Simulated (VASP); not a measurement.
# Pt(110)-(1x2) missing row in VASP, part 2 of 3

Wanted: how Pt(110)-(1x2) missing row relaxes, and what it costs to take an electron out.

VASP 6.6.1, plane waves and PAW; the level of theory is named at each step.

So far. Step 2 (Relaxing the slab): The run ended after 14 ionic steps, 0.347 eV below its first step, once the forces on the free atoms met EDIFFG = -0.03.

### 3. Potential and states of the slab

Level of this step: PBE with D3(BJ); plane waves and PAW (Pt) (VASP).

A static run writes the electrostatic potential without exchange and correlation (LVHAR), which is flat in the vacuum and gives the level to count from. The dipole correction cancels the field that unlike faces would set up across the vacuum.

INCAR reads:

```
SYSTEM = Pt
PREC = Normal
ENCUT = 300
EDIFF = 1E-06
NELM = 120
ISMEAR = -1
SIGMA = 0.1
LREAL = .FALSE.
ALGO = Fast
GGA = PE
IVDW = 12
NBANDS = 68
LORBIT = 11
LWAVE = .TRUE.
LCHARG = .TRUE.
IDIPOL = 3
LDIPOL = .TRUE.
DIPOL = 0.5 0.5 0.486
LVHAR = .TRUE.
LVACPOTAV = .TRUE.
LELF = .TRUE.
NEDOS = 1500
```

POSCAR reads:

```
Pt
1.0
    7.8400000000      0.0000000000      0.0000000000
    0.0000000000      2.7718585823      0.0000000000
    0.0000000000      0.0000000000     22.5437171645
Pt
9
Direct
    0.0000000000      0.0000000000      0.3798171348
    0.5000000000      0.0000000000      0.3804115758
    0.2558267346      0.5000000000      0.4352910208
    0.7441732654      0.5000000000      0.4352910208
    0.0000000000      0.0000000000      0.4963186718
    0.5000000000      0.0000000000      0.5075351042
    0.2562360861      0.5000000000      0.5641218850
    0.7437639139      0.5000000000      0.5641218850
    0.0000000000      0.0000000000      0.6141368863
```

KPOINTS reads:

```
Automatic mesh
0
Gamma
4 10 1
0 0 0
```

KPOINTS_OPT reads:

```
Line mode
14
Line-mode
Reciprocal
  0.00000000   0.00000000   0.00000000 GAMMA
 -0.50000000   0.00000000   0.00000000 X

 -0.50000000   0.00000000   0.00000000 X
 -0.50000000  -0.50000000   0.00000000 S

 -0.50000000  -0.50000000   0.00000000 S
  0.00000000  -0.50000000   0.00000000 Y

  0.00000000  -0.50000000   0.00000000 Y
  0.00000000   0.00000000   0.00000000 GAMMA

  0.00000000   0.00000000   0.00000000 GAMMA
 -0.50000000  -0.50000000   0.00000000 S
```

Potentials, in the order of the species: Pt (PBE family, release 64).

On the command line:

```
$ mpirun -np 4 vasp_std
```

Output:

```text
[banner, memory and clock lines left out]
running    4 mpi-ranks, on    1 nodes
 distrk:  each k-point on    4 cores,    1 groups
 distr:  one band on    1 cores,    4 groups

 POSCAR found type information on POSCAR Pt
 POSCAR found :  1 types and       9 ions
 LDA part: xc-table for (Slater+PW92), standard interpolation
 POSCAR, INCAR and KPOINTS ok, starting setup
 FFT: planning ... GRIDC
 FFT: planning ... GRID_SOFT
 FFT: planning ... GRID
 WAVECAR not read
 entering main loop
       N       E                     dE             d eps       ncg     rms          rms(c)
DAV:   1     0.457638581884E+03    0.45764E+03   -0.27642E+04  2480   0.704E+02
DAV:   2    -0.235447968326E+02   -0.48118E+03   -0.43005E+03  3124   0.188E+02
DAV:   3    -0.531583276936E+02   -0.29614E+02   -0.27939E+02  2732   0.464E+01
DAV:   4    -0.536988454213E+02   -0.54052E+00   -0.53821E+00  2988   0.662E+00
DAV:   5    -0.537119282808E+02   -0.13083E-01   -0.13080E-01  2828   0.100E+00    0.306E+01
RMM:   6    -0.510427923761E+02    0.26691E+01   -0.67938E+00  2570   0.957E+00    0.192E+01
RMM:   7    -0.588389151544E+02   -0.77961E+01   -0.97329E+00  2978   0.910E+00    0.240E+01
RMM:   8    -0.543832246797E+02    0.44557E+01   -0.54408E+00  2960   0.694E+00    0.155E+01
RMM:   9    -0.514876969640E+02    0.28955E+01   -0.20660E+00  2846   0.409E+00    0.108E+01
RMM:  10    -0.513804160847E+02    0.10728E+00   -0.13900E+00  2815   0.360E+00    0.852E+00
RMM:  11    -0.505598349267E+02    0.82058E+00   -0.27566E-01  2519   0.171E+00    0.387E+00
RMM:  12    -0.504257813232E+02    0.13405E+00   -0.10248E-01  2633   0.961E-01    0.257E+00
RMM:  13    -0.503627483542E+02    0.63033E-01   -0.33848E-02  2784   0.505E-01    0.121E+00
RMM:  14    -0.503652443652E+02   -0.24960E-02   -0.11642E-02  2760   0.313E-01    0.116E+00
RMM:  15    -0.503547361722E+02    0.10508E-01   -0.56657E-03  2849   0.235E-01    0.410E-01
RMM:  16    -0.503549426318E+02   -0.20646E-03   -0.34853E-03  2868   0.169E-01    0.299E-01
RMM:  17    -0.503554098604E+02   -0.46723E-03   -0.13577E-03  2848   0.112E-01    0.316E-01
RMM:  18    -0.503540503913E+02    0.13595E-02   -0.52450E-04  2829   0.727E-02    0.584E-02
RMM:  19    -0.503540734781E+02   -0.23087E-04   -0.11580E-04  2863   0.312E-02    0.631E-02
RMM:  20    -0.503541337707E+02   -0.60293E-04   -0.40355E-05  2917   0.181E-02    0.439E-02
RMM:  21    -0.503542133232E+02   -0.79553E-04   -0.22442E-05  2940   0.132E-02    0.149E-02
RMM:  22    -0.503543295857E+02   -0.11626E-03   -0.14237E-05  2941   0.101E-02    0.137E-02
RMM:  23    -0.503544156376E+02   -0.86052E-04   -0.96409E-06  2703   0.766E-03    0.718E-03
RMM:  24    -0.503544513479E+02   -0.35710E-04   -0.25910E-06  2350   0.409E-03    0.356E-03
RMM:  25    -0.503544798396E+02   -0.28492E-04   -0.19638E-06  2309   0.353E-03    0.371E-03
RMM:  26    -0.503544881830E+02   -0.83433E-05   -0.57453E-07  2087   0.187E-03    0.671E-04
RMM:  27    -0.503544917817E+02   -0.35987E-05   -0.17573E-07  1534   0.968E-04    0.580E-04
RMM:  28    -0.503544933535E+02   -0.15718E-05   -0.11892E-07  1702   0.100E-03    0.588E-04
RMM:  29    -0.503544941389E+02   -0.78542E-06   -0.38988E-08  1326   0.742E-04
|                                                                             |
|           W    W    AA    RRRRR   N    N  II  N    N   GGGG   !!!           |
|           W    W   A  A   R    R  NN   N  II  NN   N  G    G  !!!           |
|           W    W  A    A  R    R  N N  N  II  N N  N  G       !!!           |
|           W WW W  AAAAAA  RRRRR   N  N N  II  N  N N  G  GGG   !            |
|           WW  WW  A    A  R   R   N   NN  II  N   NN  G    G                |
|           W    W  A    A  R    R  N    N  II  N    N   GGGG   !!!           |
|                                                                             |
|     Did not find any points to average over, which means that no vacuum     |
|     field-free region was found. Please increase the size of  your cell     |
|     in the dimension of the dipole correction to obtain accurate            |
|     workfunction values.                                                    |
|                                                                             |

   1 F= -.54706552E+02 E0= -.54461382E+02  d E =-.490340E+00
 Start KPOINTS_OPT (optional k-point list driver)
k-point batch [1-18\70]
       N       E                     dE             ncg
DAV:   1     0.226693160111E+04   -0.29398E+04     2584
DAV:   2    -0.595204734449E+04   -0.82190E+04     2984
DAV:   3    -0.649714992774E+04   -0.54510E+03     2700
DAV:   4    -0.650767338802E+04   -0.10523E+02     2884
DAV:   5    -0.650792709301E+04   -0.25370E+00     2876
DAV:   6    -0.650793742681E+04   -0.10334E-01     3008
DAV:   7    -0.650793788060E+04   -0.45379E-03     2824
DAV:   8    -0.650793790327E+04   -0.22673E-04     2720
DAV:   9    -0.650793790424E+04   -0.96364E-06     1576
[...]
k-point batch [55-70\70]
       N       E                     dE             ncg
DAV:   1     0.298280055714E+04   -0.17813E+05     2248
DAV:   2    -0.463600718855E+04   -0.76188E+04     2732
DAV:   3    -0.510699108654E+04   -0.47098E+03     2444
DAV:   4    -0.511550281774E+04   -0.85117E+01     2628
DAV:   5    -0.511571685410E+04   -0.21404E+00     2556
DAV:   6    -0.511572542456E+04   -0.85705E-02     2696
DAV:   7    -0.511572579476E+04   -0.37020E-03     2512
DAV:   8    -0.511572581183E+04   -0.17069E-04     2420
DAV:   9    -0.511572581255E+04   -0.71748E-06     1444
 writing wavefunctions
```

The job ended after 4.9 min (4 MPI ranks of AMD EPYC 7R43, shared host; peak memory 0.75 GiB).

From OUTCAR (step 3):

```text
The static configuration has the point symmetry C_2v.

 Found     18 irreducible k-points:

   k-points           NKPTS =     18   k-points in BZ     NKDIM =     18   number of bands    NBANDS=     68

   NELECT =      90.0000    total number of electrons

 dipolmoment           0.000000      0.000000      0.012662 electrons x Angstroem

 E-fermi :  -0.7580

 k-point     1 :       0.0000    0.0000    0.0000
  band No.  band energies     occupation
    ...
     44      -1.0384      1.88571
     45      -0.8582      1.46284
     46      -0.8413      1.39385
     47      -0.7855      1.13665
     48      -0.7079      0.75428
     49      -0.6021      0.34741
     50      -0.4887      0.12672
     51      -0.4040      0.05638
     52      -0.1125      0.00314
     53       0.5670      0.00000
    ...

 k-point     2 :       0.2500    0.0000    0.0000
  band No.  band energies     occupation
    ...
     43      -1.2328      1.98281
     44      -1.0572      1.90438
     45      -1.0085      1.84897
     46      -0.9355      1.71015
     47      -0.7490      0.95483
     48      -0.5427      0.20810
     49      -0.5227      0.17361
     50      -0.4508      0.08852
     51      -0.2341      0.01055
     52      -0.0713      0.00208
    ...

 Edisp (eV)   -4.35206

  Total      -5.73656   -11.85718    -0.62212     0.00000     0.00000     0.00000
  in kB     -18.76072   -38.77746    -2.03456     0.00000     0.00000     0.00000
  external pressure =      -19.86 kB  Pullay stress =        0.00 kB

 POSITION                                       TOTAL-FORCE (eV/Angst)
 -----------------------------------------------------------------------------------
      0.00000      0.00000      8.56249         0.000000      0.000000     -0.002059
      3.92000      0.00000      8.57589         0.000000      0.000000     -0.001230
      2.00568      1.38593      9.81308        -0.003191      0.000000      0.001970
      5.83432      1.38593      9.81308         0.003191      0.000000      0.001970
      0.00000      0.00000     11.18887         0.000000      0.000000      0.014919
      3.92000      0.00000     11.44173         0.000000      0.000000     -0.023981
      2.00889      1.38593     12.71740         0.016045      0.000000      0.000665
      5.83111      1.38593     12.71740        -0.016045      0.000000      0.000665
      0.00000      0.00000     13.84493         0.000000      0.000000      0.007079
 -----------------------------------------------------------------------------------
    total drift:                                0.000000      0.000000      0.001486

  FREE ENERGIE OF THE ION-ELECTRON SYSTEM (eV)
  ---------------------------------------------------
  free  energy   TOTEN  =       -54.7065519420 eV

  energy  without entropy=      -54.2162116147  energy(sigma->0) =      -54.46138178

 vacuum level on the upper side and lower side of the slab         4.575         4.470

 total charge
# of ion       s       p       d       tot
------------------------------------------
    1        0.629   0.387   8.077   9.092
    2        0.645   0.410   8.054   9.109
    3        0.638   0.565   7.993   9.196
    4        0.638   0.565   7.993   9.196
    5        0.621   0.577   8.016   9.213
    6        0.657   0.573   7.981   9.211
    7        0.641   0.475   8.026   9.142
    8        0.641   0.475   8.026   9.142
    9        0.667   0.425   8.039   9.131
--------------------------------------------------
tot          5.777   4.452  72.204  82.433

[... 6 parts as in an earlier step ...]

[... 6 further parts left out ...]
```

Numbers from this step:

* electronic cycles: 29
* Fermi energy: -0.758 eV
* DOS at the Fermi level: 14.84 states/eV/cell
* dipole moment: 0, 0, 0.01266 e·Å
* vacuum levels: 4.575, 4.47 eV
* work functions of the upper and lower face: 5.333, 5.228 eV

Electronic bands along the path, in eV, zero at the Fermi level; # counts the bands kept:

```tsv
point	#43	#44	#45	#46	#47	#48	#49	#50
Γ	-0.41	-0.28	-0.10	-0.08	-0.03	0.05	0.16	0.27
0.46 of the way	-0.46	-0.30	-0.24	-0.21	0.00	0.20	0.23	0.31
X	-0.57	-0.29	-0.24	0.09	0.15	0.17	0.23	0.27
0.46 of the way	-0.37	-0.34	-0.33	-0.17	0.05	0.14	0.30	1.63
S	0.31	0.37	0.39	1.96	2.11	2.19	2.26	3.23
0.46 of the way	0.24	0.28	0.38	1.76	1.96	2.18	2.26	2.90
Y	0.27	0.37	0.58	1.36	1.70	2.15	2.25	2.50
0.46 of the way	-0.61	-0.33	-0.24	-0.04	0.32	0.38	0.72	1.07
Γ	-0.41	-0.28	-0.10	-0.08	-0.03	0.05	0.16	0.27
0.46 of the way	-0.56	-0.42	-0.30	-0.24	0.01	0.25	0.83	1.19
S	0.31	0.37	0.39	1.96	2.11	2.19	2.26	3.23
```

The density of states has structure finer than the step of the table below, so its rows give means over 1 eV, whole bins alone (the curve runs from -9.98 to 8 eV). Peaks (eV: height): total -3.3: 15.9, -0.4: 18.6, 6.1: 7.69; Pt s -7.9: 0.721, -6.1: 1.86, 6.1: 1.32, 7.7: 0.885; Pt p -3.3: 1.02, 6.3: 1.12, 6.9: 1.09, 7.7: 1.07; Pt d -0.4: 16.6.

Density of states against energy, zero at the Fermi level; means over each step; values in states/eV/cell:

```tsv
energy (eV)	total	Pt s	Pt p	Pt d
-9	0.366	0.268	0.0175	0.00803
-8	0.807	0.536	0.0690	0.0496
-7	2.50	1.15	0.220	0.769
-6	8.75	1.58	0.474	5.82
-5	11.1	0.766	0.611	8.71
-4	13.5	0.363	0.791	11.3
-3	14.9	0.388	0.904	12.4
-2	14.2	0.318	0.644	12.1
-1	15.2	0.248	0.488	13.4
0	14.5	0.331	0.453	12.7
1	3.19	0.326	0.437	1.92
2	3.22	0.452	0.718	1.36
3	3.00	0.445	0.806	0.958
4	2.96	0.427	0.901	0.832
5	3.08	0.289	0.760	0.568
6	6.15	0.976	0.850	0.834
7	6.19	0.570	0.903	0.630
```

Zero at the Fermi level. Table of planar average of the electrostatic potential by height:

```tsv
height (Å)	planar average of the electrostatic potential (eV)
0	5.23
1	5.23
2	5.23
3	5.23
4	5.23
5	5.23
6	5.19
7	4.66
8	-4.77
9	-12.1
10	-12.0
11	-10.4
12	-9.48
13	-11.8
14	-3.52
15	4.47
16	5.28
17	5.33
18	5.33
19	5.33
20	5.33
21	5.33
22	5.31
```

Density of states in the PAW spheres, an atom over height of the layer and energy from the Fermi level.

Ten even steps from '_' (0.04 states/eV) to '@' (2.28 states/eV), each cell a mean:
```
==--==----==
##**##++****
@@####**@@##
%%**++++@@##
**++====%%**
**++++++**##
##++++++++%%
##++++**++%%
**++++****##
****++######
******##****
++******++++
++##++++==++
==**++**====
--++++++====
::++##++====
::++**++--::
..--++==::::
__::::::....
__......____
____________
____________
```
Columns: height of the layer (Å) from 8.6 to 13.8 (not evenly spaced); rows upwards: energy from the Fermi level (eV) from -7.9 to 0.5.

Valence density in the ca plane at fractional y = 0.000, with atoms of Pt within 0.2 Å of it. It is the smooth field of the valence electrons, not physical close to the nuclei.

Ten even steps from '0' (0.0 e/Å³) to '9' (3.5 e/Å³), each cell a mean:
```
00000000000001488621137863113687410000000000
00000000000000244311124531001344200000000000
00000000000000011100011110001111000000000000
00000000000000000000000000000000000000000000
00000000000000000000000000000000000000000000
00000000000000000000000000010000000000000000
00000000000000000000000000000000000000000000
00000000000000011110001111100000000000000000
00000000000000245310012453100000000000000000
00000000000001478631025785200000000000000000
00000000000002599731126996300000000000000000
00000000000001366521013664200000000000000000
00000000000000123210001332100000000000000000
00000000000000001100000011000000000000000000
00000000000000000000000000000000000000000000
00000000000000000001000000010000000000000000
00000000000000000000000000000000000000000000
00000000000000001000001100000110000000000000
00000000000000123210012321001232100000000000
00000000000001366521135752112566310000000000
00000000000001599631147973113798510000000000
```
Columns run along c (16.0 Å, from fractional 0.13 to 0.84 of the cell), rows up along a (7.8 Å). Atoms in or near the plane, at fractional coordinates: Pt at (0.38, 0.00), Pt at (0.38, 0.50), Pt at (0.50, 0.00), Pt at (0.51, 0.50), Pt at (0.61, 0.00).

ELF in the ca plane at fractional y = 0.000, with atoms of Pt within 0.2 Å of it. It is the smooth field of the valence electrons, not physical close to the nuclei.

Ten even steps from '0' (0.00) to '9' (0.47), each cell a mean:
```
00000010200235300267630014676100354215100000
00000003000236643665564455557634653210000000
00000000000135666655557765556766643100000000
00000000000113444555554434556655432100000000
00000000000001234556543234566553311000000000
00000000000001234556543234566543210001000000
00000000000113345555554445666532100004100000
00000000001234567765555776665421100000000000
00000000001356633565455345664211000000000000
00000000712467400266572002764210000000000000
00000000922467300166572001764210000000000000
00000000112457511475463113664210000000000000
00000000001245666765456676665321000000000000
00000000000123456655554566665432100000000000
00000003000011234555553335666542100003100000
00000001000001223456543234566543210001000000
00000051000012334555553334556654321000000000
00000000000124555555555554555665542100000000
00000003000236755765566665556756753110000000
00000002000235411376541125567312564212000000
00000000610134100168630003686030253219300000
```
Columns run along c (16.0 Å, from fractional 0.13 to 0.84 of the cell), rows up along a (7.8 Å). Atoms in or near the plane, at fractional coordinates: Pt at (0.38, 0.00), Pt at (0.38, 0.50), Pt at (0.50, 0.00), Pt at (0.51, 0.50), Pt at (0.61, 0.00).

Electrostatic potential energy in the ca plane at fractional y = 0.000, with atoms of Pt within 0.2 Å of it. With pseudopotentials it is smooth inside the atoms' cores, unlike the true potential.

Values in eV, 11 rows by 16 columns, each cell a mean:
```
  4   4   4   4   0 -43 -32 -13 -52 -15 -29 -46  -2   4   4   5
  4   4   4   4   3  -4  -3   0  -7   0  -2  -5   3   4   5   5
  4   4   4   4   4   4   1  -1   2   0   0   4   4   5   5   5
  4   4   5   4   4   0  -1   0  -1  -1   2   4   5   5   5   5
  4   5   5   4   1 -34 -25  -2 -39 -20   3   5   5   5   5   5
  4   5   5   4  -1 -52 -42  -7 -57 -35   3   5   5   5   5   5
  4   4   5   4   2 -22 -15  -1 -25 -12   3   5   5   5   5   5
  4   4   5   4   4   2   0   0   1   0   1   4   5   5   5   5
  4   4   4   4   4   3   1   0   2   0   0   3   4   5   5   5
  4   4   4   4   2 -13  -8  -2 -17  -2  -7 -14   2   4   5   5
  4   4   4   4  -2 -50 -39 -17 -58 -19 -35 -53  -3   4   4   5
```
Columns run along c (16.0 Å, from fractional 0.13 to 0.84 of the cell; values clipped at the 3rd and 97th percentile), rows up along a (7.8 Å). Atoms in or near the plane, at fractional coordinates: Pt at (0.38, 0.00), Pt at (0.38, 0.50), Pt at (0.50, 0.00), Pt at (0.51, 0.50), Pt at (0.61, 0.00).

The map of layer states is cut here 0.5 eV above the Fermi level, so it leaves out the states above that.

The vacuum level lies 5.33 eV above the Fermi level at the upper face; the two faces differ by 0.11 eV, the step that the slab's dipole of 0.013 e·Å makes.

The program found no field-free point at its default tolerance, but its printed level agrees with the flat part of the planar average.

On this mesh the fine structure of the density of states is sampling noise, and high empty states may be cut by the number of bands.

(Part 2 of 3 ends here.)

[Lines on the potential files, build, host, timing and source positions are cut from VASP's logs without a mark.]

[Logs are printed without paths, hosts, clocks, repeated set-up lines and the standing remarks that a program may print on its own settings, such as how far it seeks lower states.]

[Hosts, paths, dates, database ids (printed as entryN), source tags and the programs' standing remarks are cut or masked in the printed files.]

[In band tables of VASP the shares of atoms and orbitals are scaled to a sum of 1 inside the atoms' spheres.]

[Runs that stopped without an error message from VASP are left out.]

[VASP counts the dipole in electrons times Å, so a positive number points the physical dipole along −c.]
